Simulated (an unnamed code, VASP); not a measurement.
## Cross-check of SiTe2 between VASP and the unnamed code

One calculation is typed for both programs; each brings its own data sets. How far apart do they land? The cell is generated by rule, not measured, and may not be a known phase. The two relaxations start from unlike cells of this crystal (the structure described is the unnamed code's start), so only their ends are compared.

Main program and level: unnamed code; plane waves, with VASP 6.6.1 beside it; PBEsol.

The structure was built from a prototype and need not be the compound's stable phase.

**1. The structure**

It takes space group P4_2/nmc (No. 137, tetragonal). The conventional cell has a = 4.833 Å, b = 4.833 Å, c = 6.835 Å, α = 90.00°, β = 90.00°, γ = 90.00°. Nearest to Si lie 4 Te at 2.72 Å. Te has 2 Si at 2.72 Å nearest. Farther neighbours and most contacts between anions are not listed.

Structure file:

```cif
data_structure
_symmetry_space_group_name_H-M 'P 1'
_symmetry_Int_Tables_number 1
_cell_length_a 4.8334
_cell_length_b 4.8334
_cell_length_c 6.8355
_cell_angle_alpha 90.000
_cell_angle_beta 90.000
_cell_angle_gamma 90.000
_cell_volume 159.69
loop_
_atom_site_label
_atom_site_type_symbol
_atom_site_fract_x
_atom_site_fract_y
_atom_site_fract_z
_atom_site_occupancy
Si1 Si 0.50000 0.50000 0.50000 1
Si2 Si 0.00000 0.00000 0.00000 1
Te3 Te 0.00000 0.50000 0.81583 1
Te4 Te 0.50000 0.00000 0.18417 1
Te5 Te 0.00000 0.50000 0.31583 1
Te6 Te 0.50000 0.00000 0.68417 1
```

**2. The unnamed code: relaxation of cell and atoms, PBEsol**

The unnamed code runs on its default PAW (the set named soft_2) files.

The relaxed volume is the usual yardstick between codes: in a stiff, nearly cubic crystal its relative difference is about their pressure difference at one cell divided by the bulk modulus.

Input file input.yaml:

```yaml
crystal:
  lattice:
    - [0.0, -3.417725295, -3.417725295]
    - [0.0, 3.417725295, -3.417725295]
    - [6.83545059, 0.0, 0.0]
  atoms:
    - { symbol: Si, position: [0.5, 0.5, 0.5] }
    - { symbol: Si, position: [0.0, 0.0, 0.0] }
    - { symbol: Te, position: [0.0, 0.5, 0.8158332606] }
    - { symbol: Te, position: [0.5, 0.0, 0.1841667394] }
    - { symbol: Te, position: [1.0, 0.5, 0.3158332606] }
    - { symbol: Te, position: [0.5, 0.0, 0.6841667394] }
kpoints:
  mp_grid: { grid: [6, 6, 6] }
hamiltonian:
  xc: pbesol
scf:
  occupations: { method: methfessel_paxton, width: 0.15 }
output:
  forces: true
  stress: true
  eigenvalues: true
relax:
  adjacent_minimum: "off"
  f_tol: 0.002
  max_steps: 120
  cell: { stress_tol: 0.03 }
```

On the command line:

```bash
$ dft run input.yaml --threads 4 --pin off --max-ram 7168MiB --backend cpu --events-out ev --progress --plain --runs-dir out
```

Numbers of over 12 decimals in the logs are rounded to 6 here.

What it wrote:

```text
Engine: dft, aarch64-unknown-linux-gnu
Pseudopotentials: kind: paw
Pseudopotential: Si, paw, valence charge 4, recommended cutoff 420 eV (normal), Si.paw
Pseudopotential: Te, paw, valence charge 16, recommended cutoff 420 eV (normal), Te.paw
Functional definition: PBEsol
  exchange = pbesol_x
  correlation = pbesol_c
Crystal: 6 atoms, lattice volume = 159.688 Å³
Basis set: ecut = 420 eV, 3059 PW (Γ), exchange–correlation on 72×72×96 points (8 copies of the dense FFT grid, shifted against one another)
Bands: 44, of which v1, the nominal top of the filled ones, is band 36 counted from 1 (35 counted from 0)
Symmetry: 16 space group operations
Space group: P42/nmc (ITA 137), of the structure as read, at distance tolerance 5.4e-5 Å
k-points: 40 of 216
Non-local potential: Si, projectors of the file, l = 0: 2, l = 1: 2, l = 2: 2
Non-local potential: Te, projectors of the file, l = 0: 2, l = 1: 2, l = 2: 2, l = 3: 2
PAW form: soft (Blöchl's): semilocal exchange-correlation on the pseudo side does not see the compensation charge
PAW frozen core: Si, regenerated for the run's functional, and the local potential with it (the file was generated under x = pbe(κ = 0.804, μ = 0.219515), c = pbe(β = 0.066725))
PAW frozen core: Te, regenerated for the run's functional, and the local potential with it (the file was generated under x = pbe(κ = 0.804, μ = 0.219515), c = pbe(β = 0.066725))
PAW one-centre angular grid: Si, 110 points (default); XC on 64 Gauss nodes
PAW one-centre angular grid: Te, 590 points (default); XC on 64 Gauss nodes
Initial density: superposition of atomic densities (neutral atoms: chi_scale 0, normalization atom), corrected by the library's trained network
Initial wavefunctions: pseudopotential atomic-orbital guess
Functional: x = pbesol(κ = 0.804, μ = 0.123457), c = pbesol(β = 0.046)
SCF iter   1: F=—  HF=-28847.373004 eV  |F-HF|=—  |Δ(HF+E_count)|=         —  Δρ=2.76e-3  dr2=2.22e-2  ethr=1.77e-3  ⟨swp⟩=8.0  Hψ=7319  notcnv=0
preconditioner: auto → LDOS  [metal: Δε(μ)=0.024 eV  Ē_g=8.014 eV  σ=0.150 eV  W_gap=0.13  n_scr=36 (ndim 8)  ℏωp=16.6 eV  f_vac=0.016  D(μ)=4.00/eV (n_scr^D=28)  β→1.0]
SCF iter   2: F=—  HF=-28847.365010 eV  |F-HF|=—  |Δ(HF+E_count)|=   7.99e-3  S|Δr|=    0.00e0  Δρ=5.27e-4  dr2=6.46e-4  ethr=3.09e-5  ⟨swp⟩=2.0  Hψ=2650  notcnv=0  defer=7
SCF iter   3: F=—  HF=-28847.364919 eV  |F-HF|=—  |Δ(HF+E_count)|=   9.13e-5  S|Δr|=    0.00e0  Δρ=1.87e-4  dr2=5.27e-5  ethr=8.97e-7  ⟨swp⟩=3.0  Hψ=3353  notcnv=0  defer=7
SCF iter   4: F=—  HF=-28847.364899 eV  |F-HF|=—  |Δ(HF+E_count)|=   2.06e-5  S|Δr|=    0.00e0  Δρ=8.59e-5  dr2=1.18e-5  ethr=7.32e-8  ⟨swp⟩=2.0  Hψ=3105  notcnv=0  defer=7
SCF iter   5: F=—  HF=-28847.364895 eV  |F-HF|=—  |Δ(HF+E_count)|=   3.86e-6  S|Δr|=    0.00e0  Δρ=2.43e-5  dr2=1.12e-6  ethr=1.64e-8  ⟨swp⟩=2.2  Hψ=3045  notcnv=0  defer=7
SCF iter   6: F=-28847.364894 eV  HF=-28847.364894 eV  |F-HF|=2.51e-8  |Δ(HF+E_count)|=   2.94e-7  S|Δr|=    0.00e0  Δρ=5.70e-6  dr2=4.68e-8  ethr=1.39e-10  ⟨swp⟩=8.5  Hψ=8899  notcnv=0
SCF 1 converged in 6 iterations: F = -28847.364894 eV  dr2 = 4.68e-8
  greatest PAW one-centre occupation: 0.998 electrons in one spin orbital (limit 2), on the Te atom at site 5 (counted from 0), in its partial waves of l = 2
relax step   1: F+E_penalty+E_count = -28847.36489444 eV  Δ(F+E_penalty+E_count) = +0.000e0 eV  max|allowed force component| = 2.520e-1 eV/Å  Δτ_max = 0.0000 Å  P = -0.307 GPa  Ω = 159.688 Å³  (6 SCF iters, dr2 threshold 1.00e-7 eV, accepted)
[...]
relax step  30: F+E_penalty+E_count = -28848.73493245 eV  Δ(F+E_penalty+E_count) = -8.479e-5 eV  max|allowed force component| = 3.350e-4 eV/Å  Δτ_max = 0.0023 Å  P = +0.005 GPa  Ω = 181.209 Å³  energy of the carried Pulay correction = -5.002e-5 eV  (5 SCF iters, dr2 threshold 1.18e-8 eV, accepted)
[...]
relax step  31: F+E_penalty+E_count = -28848.73498373 eV  Δ(F+E_penalty+E_count) = -5.128e-5 eV  max|allowed force component| = 3.281e-4 eV/Å  Δτ_max = 0.0000 Å  P = +0.005 GPa  Ω = 181.209 Å³  stress off target by 1.11e-2 GPa  SCF on the basis re-selected at this cell (its energy is not comparable with the rows above)  (5 SCF iters)
basis re-selected at this cell: Δ(F+E_penalty+E_count) = -5.128e-5 eV, ΔP = -0.000 GPa vs the last step (what re-selecting the basis moved, of the pressure what is left beyond the Pulay correction that the steps carried, after the strain that the cell walked since its last selection, with what the two solves' SCF thresholds leave and, on support functions, any second-order correction that the steps lacked; it is no m [...]
SCF converged after 5 iterations
Stability not checked: this state was not tested for a lower state beside it, because cold or Methfessel-Paxton smearing, or corrected tetrahedra, fill the levels in a way that the test cannot read (fill_not_monotonic; see scf.lower_state_search)
Free energy (F): -28848.734984 eV
Harris-Foulkes:  -28848.734984 eV  (|F-HF|=1.46e-11)
Internal energy: -28848.740919 eV  (E = F + TS)
E sigma→0 (E₀):  -28848.736468 eV
Entropy (-TS):   0.005935 eV (0.989 meV/atom)
Fermi energy:    7.975630 eV
--- Per-component energies (eV) ---
  E_band       = -1093.855934
  E_kinetic    = 803.758608
  E_local      = -5537.509930  (includes V_loc(G=0)·N_el)
  E_nonlocal   = -1180.432094
  E_hartree    = 3428.081385
  E_xc         = -602.062853
  E_vxc        = -509.319292  (∫ρ·V_xc dr)
  E_paw        = -19336.726288  (= ΣΔE_a)
  E_vpaw       = -1526.515386  (= ΣTr[D̂ρ^β])
  E_aug_tail   = -0.000710  (compensation charges beyond the density's cutoff)
  E_ewald      = -6425.411420
  E_core_change = 1.562382  (= ΣΔE_core)
  E_smearing   = 0.005935  (= −TS)
  E_closure    = 0.000000  (closes the sum)
  Σ components = -28848.734984   (vs F -28848.734984, Δ=0.00e0)
--- Forces (eV/Å), atoms counted from 1 ---
  atom   1  Si     0.00000000     0.00000000     0.00000000
  atom   2  Si     0.00000000     0.00000000    -0.00000000
  atom   3  Te     0.00032814    -0.00000000     0.00000000
  atom   4  Te    -0.00032814     0.00000000     0.00000000
  atom   5  Te     0.00032814     0.00000000    -0.00000000
  atom   6  Te    -0.00032814     0.00000000    -0.00000000
  max |Σ_I F_I| component: 8.67e-19 eV/Å
--- Stress (GPa, compression-positive) ---
        0.011064      -0.000000       0.000000
       -0.000000       0.001894      -0.000000
        0.000000      -0.000000       0.001894
  P = ⅓ Tr σ = 0.0050 GPa (0.050 kbar)
--- Band table (eV; the first three rows and the last of 40) ---
  k-point 0: bands = [... 32 lower, 6.7184, 6.7526, 7.7758, 7.7758, 7.8360, 8.4281, 8.5218, 8.7868, ... 4 higher]
  k-point 1: bands = [... 32 lower, 6.7615, 6.7615, 7.7196, 7.7196, 7.9294, 8.4798, 8.4801, 8.7833, ... 4 higher]
  k-point 2: bands = [... 32 lower, 6.8629, 6.8629, 7.5934, 7.5934, 8.0865, 8.3733, 8.5973, 8.7618, ... 4 higher]
  k-point 39: bands = [... 32 lower, 4.6443, 4.6443, 5.3584, 5.3584, 8.6498, 8.6498, 9.5934, 9.5934, ... 4 higher]
--- Relaxed structure (27 steps of the walk, 26 accepted, 4 SCFs on fresh bases) ---
  F+E_penalty+E_count = -28848.73498373 eV   max|allowed force component| = 3.281e-4 eV/Å   (the final SCF, on the basis selected at the relaxed cell)
  cell:  # Å, volume = 181.2090 Å³
    - [0, -2.780880, -2.780880]
    - [0, 2.780880, -2.780880]
    - [11.716161, 0, 0.0]
  atoms:
    - { symbol: Si, position: [0.5, 0.5, 0.5] }
    - { symbol: Si, position: [0, 0, 0] }
    - { symbol: Te, position: [0.0, 0.5, 0.861464] }
    - { symbol: Te, position: [0.5, 0.0, 0.138536] }
    - { symbol: Te, position: [1.000000, 0.500000, 0.361464] }
    - { symbol: Te, position: [0.5, 0.0, 0.638536] }
```

It took 2.1 min on 4 threads of Arm Neoverse V2, shared host.

**3. VASP: relaxation of cell and atoms, PBEsol**

Its own start cell and the same functional, mesh and smearing now go to VASP, with its own data sets.

Lines of VASP's logs that name or quote its potential files are left out.

Input file INCAR:

```
SYSTEM = SiTe2
PREC = Accurate
ENCUT = 500
EDIFF = 1E-07
NELM = 120
ISMEAR = 1
SIGMA = 0.15
LREAL = .FALSE.
ALGO = Normal
GGA = PS
NBANDS = 22
LORBIT = 11
LWAVE = .FALSE.
LCHARG = .FALSE.
ISIF = 3
IBRION = 2
NSW = 80
EDIFFG = -0.005
LASPH = .TRUE.
GGA_COMPAT = .FALSE.
NELMIN = 4
KPAR = 2
```

Input file POSCAR:

```
SiTe2
1.0
    0.0000000000     -2.7885380757     -2.7885380757
    0.0000000000      2.7885380757     -2.7885380757
   11.6178108117      0.0000000000      0.0000000000
Si Te
2 4
Direct
    0.5000000000      0.5000000000      0.5000000000
    0.0000000000      0.0000000000      0.0000000000
    0.0000000000      0.5000000000      0.8600085065
    0.5000000000      0.0000000000      0.1399914935
    0.0000000000      0.5000000000      0.3600085065
    0.5000000000      0.0000000000      0.6399914935
```

Input file KPOINTS:

```
Automatic mesh
0
Gamma
6 6 6
0 0 0
```

The projector-augmented-wave data sets are Si and Te (PBE family, release 64).

On the command line:

```bash
$ mpirun -np 2 vasp_std
```

What it wrote:

```text
[banner, memory and clock lines left out]
running    2 mpi-ranks, on    1 nodes
 distrk:  each k-point on    1 cores,    2 groups
 distr:  one band on    1 cores,    1 groups

 POSCAR found type information on POSCAR SiTe
 POSCAR found :  2 types and       6 ions
|                                                                             |
|               ----> ADVICE to this user running VASP <----                  |
|                                                                             |
|     You enforced a specific xc type in the INCAR file but a different       |
|     [... a line on the potential file left out ...]
|     I HOPE YOU KNOW WHAT YOU ARE DOING!                                     |
|                                                                             |

 LDA part: xc-table for (Slater+PW92), standard interpolation
 POSCAR, INCAR and KPOINTS ok, starting setup
 FFT: planning ... GRIDC
 FFT: planning ... GRID_SOFT
 FFT: planning ... GRID
 WAVECAR not read
 entering main loop
       N       E                     dE             d eps       ncg     rms          rms(c)
DAV:   1     0.126564726903E+03    0.12656E+03   -0.11251E+04  1760   0.111E+03
DAV:   2    -0.151097151524E+02   -0.14167E+03   -0.13540E+03  2286   0.166E+02
DAV:   3    -0.252184929436E+02   -0.10109E+02   -0.98365E+01  2222   0.467E+01
DAV:   4    -0.254761864765E+02   -0.25769E+00   -0.25690E+00  2296   0.864E+00
DAV:   5    -0.254827423279E+02   -0.65559E-02   -0.65532E-02  2312   0.132E+00    0.139E+01
DAV:   6    -0.253317747832E+02    0.15097E+00   -0.88811E-02  2054   0.132E+00    0.834E+00
DAV:   7    -0.252655566149E+02    0.66218E-01   -0.14235E-01  1996   0.174E+00    0.433E-01
DAV:   8    -0.252650166528E+02    0.53996E-03   -0.11413E-02  2030   0.524E-01    0.356E-01
DAV:   9    -0.252651672799E+02   -0.15063E-03   -0.62134E-04  2156   0.137E-01    0.118E-01
DAV:  10    -0.252651765421E+02   -0.92622E-05   -0.65078E-05  2094   0.410E-02    0.888E-02
DAV:  11    -0.252651918221E+02   -0.15280E-04   -0.22896E-05  1966   0.261E-02    0.101E-02
DAV:  12    -0.252651922805E+02   -0.45842E-06   -0.53985E-07  2168   0.416E-03    0.510E-03
DAV:  13    -0.252651929661E+02   -0.68559E-06   -0.71441E-07  1940   0.448E-03    0.260E-03
DAV:  14    -0.252651929492E+02    0.16945E-07   -0.35663E-08  1162   0.109E-03
   1 F= -.25265193E+02 E0= -.25266885E+02  d E =-.252652E+02
[... from here on, the cycles between the ionic steps are left out ...]
   2 F= -.25265332E+02 E0= -.25267058E+02  d E =-.138745E-03
   3 F= -.25265390E+02 E0= -.25267175E+02  d E =-.196938E-03
   4 F= -.25265401E+02 E0= -.25267171E+02  d E =-.207951E-03
   5 F= -.25265477E+02 E0= -.25267265E+02  d E =-.763260E-04
   6 F= -.25265640E+02 E0= -.25267476E+02  d E =-.239021E-03
   7 F= -.25265662E+02 E0= -.25267584E+02  d E =-.260759E-03
   8 F= -.25265703E+02 E0= -.25267585E+02  d E =-.301641E-03
   9 F= -.25265812E+02 E0= -.25267702E+02  d E =-.109126E-03
  10 F= -.25265925E+02 E0= -.25267823E+02  d E =-.221962E-03
 curvature:  -2.30 expect dE=-0.115E-03 dE for cont linesearch -0.427E-04
 ZBRENT: increasing intervall
 opt :   2.9929  next Energy=   -25.265993 (dE=-0.290E-03)
 bond charge predicted
       N       E                     dE             d eps       ncg     rms          rms(c)
DAV:   1    -0.252662722048E+02   -0.34770E-03   -0.43605E-02  1760   0.901E-01    0.108E-01
DAV:   2    -0.252661423915E+02    0.12981E-03   -0.19667E-03  2042   0.206E-01    0.569E-02
DAV:   3    -0.252660387812E+02    0.10361E-03   -0.11857E-04  1922   0.512E-02    0.386E-02
DAV:   4    -0.252660097510E+02    0.29030E-04   -0.30212E-05  1966   0.232E-02    0.323E-02
DAV:   5    -0.252660008116E+02    0.89393E-05   -0.16858E-05  1942   0.168E-02    0.213E-03
DAV:   6    -0.252660007863E+02    0.25341E-07   -0.11454E-06  2402   0.524E-03    0.531E-03
DAV:   7    -0.252660008647E+02   -0.78403E-07   -0.62081E-08   934   0.131E-03
  11 F= -.25266001E+02 E0= -.25267908E+02  d E =-.298324E-03
 curvature:  -3.67 expect dE=-0.134E-04 dE for cont linesearch -0.221E-05
 trial: gam= 0.00000 g(F)=  0.130E-05 g(S)=  0.234E-05 ort =-0.187E-04 (trialstep = 0.105E+01)
 search vector abs. value=  0.365E-05
 reached required accuracy - stopping structural energy minimisation
```

(Continued in part 2 of 2.)

[Lines on the potential files, build, host, timing and source positions are cut from VASP's logs without a mark.]

[Logs are printed without paths, hosts, clocks, repeated set-up lines and the standing remarks that a program may print on its own settings, such as how far it seeks lower states.]

[Hosts, paths, dates, database ids (printed as entryN), source tags and the programs' standing remarks are cut or masked in the printed files.]

[VASP runs that did not converge can be left out without a line of their own.]
